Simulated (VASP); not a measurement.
Computed with PBE GGA, VASP's PBE PAW potentials (set 64) (plane waves; VASP).

VASP input:

File POSCAR:
```
As
1
    3.7300460666    -1.9098316050    -0.0026906552
    3.7300460666     1.9098316050    -0.0026906552
    2.7544675087     0.0000000000     3.1581029982
As
2
Direct
  0.2270880827   0.2270880827   0.2270880827
  0.7595156854   0.7595156854   0.7728890906
```

KPOINTS:
```
Automatic
0
G
  10 10 10
0 0 0
```

**INCAR**
```
ALGO=Normal
EDIFF=1E-7
ENCUT=480
GGA=PE
ISIF=2
ISMEAR=1
LASPH=T
LCHARG=F
LMAXMIX=4
LREAL=F
LWAVE=F
NELM=100
PREC=Accurate
SIGMA=0.1
SYSTEM=As
```

POTCAR, in this order: As (PBE.64 set). Program: vasp_std.

The run wrote:

File OUTCAR:
```
 ion  position               nearest neighbor table
   1  0.227  0.227  0.227-   2 2.59   2 2.59   2 2.63
   2  0.760  0.760  0.773-   1 2.59   1 2.59   1 2.63
  LATTYP: Found a trigonal (rhomboedric) cell.
 ALAT       =     4.1905498038
 COS(alpha) =     0.5845888487
 Subroutine PRICEL returns:
 Original cell was already a primitive cell.
 Subroutine GETGRP returns: Found  4 space group operations
The static configuration has the point symmetry C_1h.
 The point group associated with its full space group is C_2h.
The dynamic configuration has the point symmetry C_1h.
 Subroutine INISYM returns: Found  4 space group operations
 Subroutine IBZKPT returns following result:
 Found    282 irreducible k-points:

 Following reciprocal coordinates:
            Coordinates               Weight
  0.000000  0.000000  0.000000      1.000000
  0.100000  0.000000  0.000000      4.000000
  0.000000  0.000000  0.100000      2.000000
  0.200000  0.000000  0.000000      4.000000
  0.000000  0.000000  0.200000      2.000000
  0.300000  0.000000 -0.000000      4.000000
  0.000000  0.000000  0.300000      2.000000
  0.400000  0.000000  0.000000      4.000000
  0.000000  0.000000  0.400000      2.000000
  0.500000  0.000000  0.000000      2.000000
 -0.000000 -0.000000  0.500000      1.000000
  0.100000  0.100000  0.000000      2.000000
 -0.100000 -0.000000 -0.100000      4.000000
  0.200000  0.100000 -0.000000      4.000000
 -0.200000 -0.000000 -0.100000      4.000000
  0.100000  0.000000  0.200000      4.000000
  0.300000  0.100000  0.000000      4.000000
 -0.300000 -0.000000 -0.100000      4.000000
  0.100000  0.000000  0.300000      4.000000
  0.400000  0.100000  0.000000      4.000000
 -0.400000 -0.000000 -0.100000      4.000000
  0.100000  0.000000  0.400000      4.000000
...
```

OSZICAR:
```
       N       E                     dE             d eps       ncg     rms          rms(c)
DAV:   1     0.281794483112E+02    0.28179E+02   -0.40899E+03  5084   0.862E+02
DAV:   2    -0.816623000081E+01   -0.36346E+02   -0.35296E+02  7829   0.116E+02
DAV:   3    -0.930738535592E+01   -0.11412E+01   -0.11377E+01  5944   0.253E+01
DAV:   4    -0.931341707277E+01   -0.60317E-02   -0.60303E-02  6162   0.194E+00
DAV:   5    -0.931343396107E+01   -0.16888E-04   -0.16888E-04  5865   0.958E-02    0.289E+00
DAV:   6    -0.931071073513E+01    0.27232E-02   -0.24726E-03  5506   0.480E-01    0.173E+00
DAV:   7    -0.930908988196E+01    0.16209E-02   -0.67153E-03  5150   0.767E-01    0.100E-01
DAV:   8    -0.930925803478E+01   -0.16815E-03   -0.15229E-04  5722   0.100E-01    0.197E-02
DAV:   9    -0.930928502204E+01   -0.26987E-04   -0.26700E-05  5340   0.431E-02    0.425E-03
DAV:  10    -0.930928586369E+01   -0.84166E-06   -0.16898E-06  6255   0.972E-03    0.966E-04
DAV:  11    -0.930928596777E+01   -0.10408E-06   -0.10481E-07  3466   0.260E-03    0.600E-04
DAV:  12    -0.930928602095E+01   -0.53177E-07   -0.27419E-08  2643   0.124E-03
   1 F= -.93092860E+01 E0= -.93092904E+01  d E =0.132240E-04
```

File OUTCAR:
```
------------------------ aborting loop because EDIFF is reached ----------------------------------------
  FORCE on cell =-STRESS in cart. coord.  units (eV):
  Direction    XX          YY          ZZ          XY          YZ          ZX
  --------------------------------------------------------------------------------------
  Total       -0.9527212     -0.3525257     -0.3638020      0.0000000      0.0000000     -0.0188737
  in kB      -33.9029655    -12.5447689    -12.9460402      0.0000000      0.0000000     -0.6716270
  external PRESSURE =     -19.7979248 kB  Pullay stress =       0.0000000 kB
  volume of cell :       45.02
      direct lattice vectors                 reciprocal lattice vectors
     3.730046067 -1.909831605 -0.002690655     0.133962319 -0.261803187 -0.116840665
     3.730046067  1.909831605 -0.002690655     0.133962319  0.261803187 -0.116840665
     2.754467509  0.000000000  3.158102998     0.000228268  0.000000000  0.316446691
 POSITION                                       TOTAL-FORCE (eV/Angst)
 -----------------------------------------------------------------------------------
      2.31960      0.00000      0.71595        -0.695444      0.000000     -0.127468
      7.79495      0.00000      2.43678         0.695444      0.000000      0.127468
 -----------------------------------------------------------------------------------
    total drift:                                0.000001      0.000000     -0.000001
  FREE ENERGIE OF THE ION-ELECTRON SYSTEM (eV)
  ---------------------------------------------------
  free  energy   TOTEN  =        -9.3092860209 eV

  energy  without entropy=       -9.3092992450  energy(sigma->0) =       -9.30929043
```
(Selected blocks of OUTCAR.)

**OUTCAR**
```
 val. band max:        5.0156879517   @ k =   0.2000   0.2000   0.4000

 cond. band min:       5.0411501249   @ k =   0.4000   0.1000   0.1000


 Fermi energy:         5.0306025664

 k-point     1 :       0.0000    0.0000    0.0000
  band No.  band energies     occupation
      1      -9.5312      2.00000
      2      -1.1904      2.00000
      3       2.3426      2.00000
      4       3.2005      2.00000
      5       3.3236      2.00000
      6       7.1625      0.00000
      7       7.8237      0.00000
      8       8.0025      0.00000
      9      11.6255      0.00000

 k-point     2 :       0.1000    0.0000    0.0000
  band No.  band energies     occupation
      1      -9.4029      2.00000
      2      -1.5705      2.00000
      3       2.4243      2.00000
      4       3.1150      2.00000
      5       3.2490      2.00000
      6       7.2372      0.00000
      7       7.5957      0.00000
      8       7.6889      0.00000
      9      10.9711      0.00000

 k-point     3 :       0.0000    0.0000    0.1000
  band No.  band energies     occupation
      1      -9.4040      2.00000
      2      -1.5634      2.00000
      3       2.4442      2.00000
      4       3.1328      2.00000
      5       3.2036      2.00000
      6       7.2429      0.00000
      7       7.4917      0.00000
      8       7.7644      0.00000
      9      11.0044      0.00000

 k-point     4 :       0.2000    0.0000    0.0000
  band No.  band energies     occupation
      1      -9.0212      2.00000
      2      -2.5404      2.00000
      3       2.4165      2.00000
      4       3.0396      2.00000
      5       3.2718      2.00000
      6       6.6505     -0.00000
      7       7.0616      0.00000
      8       7.1480      0.00000
      9      10.9309      0.00000

 k-point     5 :       0.0000    0.0000    0.2000
  band No.  band energies     occupation
      1      -9.0260      2.00000
      2      -2.5172      2.00000
      3       2.4842      2.00000
...
```

The compound is As in the a7 structure. This cell was strained or had an atom moved on purpose.
